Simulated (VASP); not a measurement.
These are PBEsol GGA, VASP's PBE PAW potentials (set 64) (plane waves; VASP) values and carry that method's errors.

Input for VASP

**INCAR**
```
SYSTEM = C
PREC = Accurate
ENCUT = 620
EDIFF = 1E-6
NELM = 100
ALGO = Normal
LREAL = .FALSE.
LASPH = .TRUE.
ISMEAR = 0
SIGMA = 0.05
GGA = PS
LWAVE = .FALSE.
LCHARG = .FALSE.
IBRION = 2
ISIF = 3
NSW = 30
EDIFFG = -0.01
LATTICE_CONSTRAINTS = .FALSE. .FALSE. .TRUE.
```

### POSCAR
```
C
1
    3.6629285860     0.0000000000     0.0000000000
    0.0000000000     2.5906223999     0.0000000000
    0.0000000000     0.0000000000     2.5039883486
C
4
Direct
  0.9998788749   0.0000000000   0.0000000000
  0.2501211251   0.0000000000   0.5000000000
  0.4998788749   0.5000000000   0.5000000000
  0.7501211251   0.5000000000   0.0000000000
```

File KPOINTS:
```
Automatic
0
G
6 9 9
0 0 0
```

POTCAR, in this order: C (PBE.64 set). Program: vasp_std.

Output of the run:

File OUTCAR:
```
 ion  position               nearest neighbor table
   1  1.000  0.000  0.000-   2 1.55   2 1.55   4 1.59   4 1.59
   2  0.250  0.000  0.500-   1 1.55   1 1.55   3 1.59   3 1.59
   3  0.500  0.500  0.500-   4 1.55   4 1.55   2 1.59   2 1.59
   4  0.750  0.500  0.000-   3 1.55   3 1.55   1 1.59   1 1.59
  LATTYP: Found a simple orthorhombic cell.
 ALAT       =     2.5039883486
 B/A-ratio  =     1.0345984243
 C/A-ratio  =     1.4628377117
 Subroutine PRICEL returns following result:
  LATTYP: Found a body centered orthorhombic cell.
 ALAT       =     2.5039883486
 B/A-ratio  =     1.0345984243
 C/A-ratio  =     1.4628377117
 Subroutine GETGRP returns: Found  8 space group operations
The static configuration has the point symmetry C_2v.
 The point group associated with its full space group is D_2h.
The dynamic configuration has the point symmetry C_2v.
 Subroutine INISYM returns: Found  8 space group operations
 Subroutine IBZKPT returns following result:
 Found    100 irreducible k-points:

 Following reciprocal coordinates:
            Coordinates               Weight
  0.000000  0.000000  0.000000      1.000000
  0.166667  0.000000  0.000000      2.000000
  0.333333  0.000000  0.000000      2.000000
  0.500000  0.000000  0.000000      1.000000
  0.000000  0.111111  0.000000      2.000000
  0.166667  0.111111  0.000000      4.000000
  0.333333  0.111111  0.000000      4.000000
  0.500000  0.111111  0.000000      2.000000
  0.000000  0.222222  0.000000      2.000000
  0.166667  0.222222  0.000000      4.000000
  0.333333  0.222222  0.000000      4.000000
  0.500000  0.222222  0.000000      2.000000
  0.000000  0.333333  0.000000      2.000000
  0.166667  0.333333  0.000000      4.000000
  0.333333  0.333333  0.000000      4.000000
  0.500000  0.333333  0.000000      2.000000
  0.000000  0.444444  0.000000      2.000000
  0.166667  0.444444  0.000000      4.000000
  0.333333  0.444444  0.000000      4.000000
  0.500000  0.444444  0.000000      2.000000
  0.000000  0.000000  0.111111      2.000000
  0.166667  0.000000  0.111111      4.000000
  0.333333  0.000000  0.111111      4.000000
  0.500000  0.000000  0.111111      2.000000
  0.000000  0.111111  0.111111      4.000000
  0.166667  0.111111  0.111111      8.000000
  0.333333  0.111111  0.111111      8.000000
  0.500000  0.111111  0.111111      4.000000
  0.000000  0.222222  0.111111      4.000000
  0.166667  0.222222  0.111111      8.000000
  0.333333  0.222222  0.111111      8.000000
  0.500000  0.222222  0.111111      4.000000
  0.000000  0.333333  0.111111      4.000000
  0.166667  0.333333  0.111111      8.000000
  0.333333  0.333333  0.111111      8.000000
  0.500000  0.333333  0.111111      4.000000
  0.000000  0.444444  0.111111      4.000000
  0.166667  0.444444  0.111111      8.000000
  0.333333  0.444444  0.111111      8.000000
  0.500000  0.444444  0.111111      4.000000
   k-points           NKPTS =    100   k-points in BZ     NKDIM =    100   number of bands    NBANDS=     12
   number of dos      NEDOS =    301   number of ions     NIONS =      4
   total plane-waves  NPLWV =  14400
   dimension x,y,z NGX =    30 NGY =   24 NGZ =   20
   dimension x,y,z NGXF=    60 NGYF=   48 NGZF=   40
   ions per type =               4
   PREC   = accura    normal or accurate (medium, high low for compatibility)
   ISTART =      0    job   : 0-new  1-cont  2-samecut
   ICHARG =      2    charge: 1-file 2-atom 10-const
   ISPIN  =      1    spin polarized calculation?
   LNONCOLLINEAR =      F non collinear calculations
...
```

OSZICAR:
```
       N       E                     dE             d eps       ncg     rms          rms(c)
DAV:   1     0.344452813425E+02    0.34445E+02   -0.96975E+03  2400   0.151E+03
DAV:   2    -0.369563858430E+02   -0.71402E+02   -0.65747E+02  3496   0.223E+02
DAV:   3    -0.394912812014E+02   -0.25349E+01   -0.25172E+01  3128   0.404E+01
DAV:   4    -0.395162998028E+02   -0.25019E-01   -0.24924E-01  2992   0.438E+00
DAV:   5    -0.395168381787E+02   -0.53838E-03   -0.53816E-03  3016   0.571E-01    0.740E+00
DAV:   6    -0.386616310585E+02    0.85521E+00   -0.56682E-01  2728   0.588E+00    0.436E+00
DAV:   7    -0.383617241517E+02    0.29991E+00   -0.65733E-01  2728   0.648E+00    0.858E-01
DAV:   8    -0.383622709672E+02   -0.54682E-03   -0.12094E-02  3036   0.942E-01    0.365E-02
DAV:   9    -0.383623108895E+02   -0.39922E-04   -0.12582E-04  2896   0.107E-01    0.240E-02
DAV:  10    -0.383623276238E+02   -0.16734E-04   -0.11491E-05  2952   0.350E-02    0.335E-03
DAV:  11    -0.383623271659E+02    0.45794E-06   -0.51165E-07  2052   0.627E-03
   1 F= -.38362327E+02 E0= -.38362327E+02  d E =-.383623E+02
```

OUTCAR:
```
------------------------ aborting loop because EDIFF is reached ----------------------------------------
  FORCE on cell =-STRESS in cart. coord.  units (eV):
  Direction    XX          YY          ZZ          XY          YZ          ZX
  --------------------------------------------------------------------------------------
  Total       -4.8707115     -5.1702809      0.0189545      0.0000000      0.0000000      0.0000000
  in kB     -328.4264458   -348.6260635      1.2780773      0.0000000      0.0000000      0.0000000
  external PRESSURE =    -225.2581440 kB  Pullay stress =       0.0000000 kB
  volume of cell :       23.76
      direct lattice vectors                 reciprocal lattice vectors
     3.662928586  0.000000000  0.000000000     0.273005596  0.000000000  0.000000000
     0.000000000  2.590622400  0.000000000     0.000000000  0.386007625  0.000000000
     0.000000000  0.000000000  2.503988349     0.000000000  0.000000000  0.399362881
 POSITION                                       TOTAL-FORCE (eV/Angst)
 -----------------------------------------------------------------------------------
      3.66248      0.00000      0.00000        -0.000382      0.000000     -0.000000
      0.91618      0.00000      1.25199         0.000382      0.000000      0.000000
      1.83102      1.29531      1.25199        -0.000382      0.000000     -0.000000
      2.74764      1.29531      0.00000         0.000382     -0.000000      0.000000
 -----------------------------------------------------------------------------------
    total drift:                                0.000000      0.000000      0.000000
  FREE ENERGIE OF THE ION-ELECTRON SYSTEM (eV)
  ---------------------------------------------------
  free  energy   TOTEN  =       -38.3623271659 eV

  energy  without entropy=      -38.3623271659  energy(sigma->0) =      -38.36232717

 reached required accuracy - stopping structural energy minimisation
```
(Selected blocks of OUTCAR.)

### OUTCAR
```
 val. band max:        9.1679158719   @ k =   0.0000   0.0000   0.0000

 cond. band min:      12.8644833268   @ k =   0.0000   0.3333   0.3333


 Fermi energy:         9.4302173160

 k-point     1 :       0.0000    0.0000    0.0000
  band No.  band energies     occupation
      1     -11.8626      2.00000
      2      -3.7645      2.00000
      3      -3.3900      2.00000
      4       2.8136      2.00000
      5       3.4958      2.00000
      6       8.8648      2.00000
      7       9.1106      2.00000
      8       9.1679      2.00000
      9      13.1664      0.00000
     10      13.9144      0.00000
     11      14.4808      0.00000
     12      14.5289      0.00000

 k-point     2 :       0.1667    0.0000    0.0000
  band No.  band energies     occupation
      1     -11.6195      2.00000
      2      -5.9894      2.00000
      3      -0.9281      2.00000
      4       3.0553      2.00000
      5       3.7263      2.00000
      6       8.1377      2.00000
      7       8.2433      2.00000
      8       8.3883      2.00000
      9      13.0828      0.00000
     10      14.3622      0.00000
     11      15.1186      0.00000
     12      15.1233      0.00000

 k-point     3 :       0.3333    0.0000    0.0000
  band No.  band energies     occupation
      1     -10.8931      2.00000
      2      -8.0466      2.00000
      3       1.7873      2.00000
      4       3.7709      2.00000
      5       4.4066      2.00000
      6       6.4566      2.00000
      7       6.6202      2.00000
      8       6.9086      2.00000
      9      13.1457      0.00000
     10      13.9411      0.00000
     11      16.7167      0.00000
     12      17.4695      0.00000

 k-point     4 :       0.5000    0.0000    0.0000
  band No.  band energies     occupation
      1      -9.6947      2.00000
      2      -9.6947      2.00000
      3       4.3780      2.00000
      4       4.3780      2.00000
      5       4.9295      2.00000
      6       4.9295      2.00000
...
```

The compound is C in the diamond structure. This cell is a film held at an in-plane strain of +3 % and +3 %.
